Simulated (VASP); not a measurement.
Method: PBEsol GGA, VASP's PBE PAW potentials (set 64) (plane waves; VASP).

VASP input:

POSCAR:
```
Yb
1.0
  0.0000000000   2.5852128764   2.5852128764
  2.5852128764   0.0000000000   2.5852128764
  2.5852128764   2.5852128764   0.0000000000
Yb
1
Cartesian
  2.5852128764   0.0000000000   2.5852128764
```

### KPOINTS
```
K-points
0
gamma
9 9 9
```

INCAR:
```
SYSTEM = Yb
PREC = Accurate
ENCUT = 520
EDIFF = 1E-7
NELM = 100
ALGO = Normal
LREAL = .FALSE.
LASPH = .TRUE.
ISMEAR = 0
SIGMA = 0.05
GGA = PS
LMAXMIX = 6
LWAVE = .FALSE.
LCHARG = .FALSE.
ISIF = 2
```

POTCAR, in this order: Yb_2 (PBE.64 set). Program: vasp_std.

The 4f electrons are frozen in the core of the potential, which describes divalent Yb with a filled, non-magnetic 4f shell, so the 4f levels are missing from the bands.

Question: Predict the energy per atom (σ→0), pressure.

Answer: 
- energy per atom (σ→0): -1.735 eV/atom
- pressure: 1.48 GPa

OSZICAR:
```
...
DAV:   5    -0.171995789932E+01   -0.18781E-06   -0.18780E-06   792   0.722E-03    0.898E+00
DAV:   6    -0.172951985970E+01   -0.95620E-02   -0.84986E-04   648   0.266E-01    0.538E+00
DAV:   7    -0.173546494891E+01   -0.59451E-02   -0.20143E-03   680   0.413E-01    0.318E-02
DAV:   8    -0.173544912670E+01    0.15822E-04   -0.31667E-05   632   0.577E-02    0.180E-02
DAV:   9    -0.173544735489E+01    0.17718E-05   -0.77841E-06   720   0.257E-02    0.291E-03
DAV:  10    -0.173544696895E+01    0.38594E-06   -0.12218E-06   608   0.901E-03    0.430E-03
DAV:  11    -0.173544700514E+01   -0.36189E-07   -0.14939E-07   616   0.327E-03
   1 F= -.17354470E+01 E0= -.17354385E+01  d E =-.169142E-04
```

The compound is Yb in the fcc structure. This cell is one point of a volume scan, at 0.94 of the reference volume.
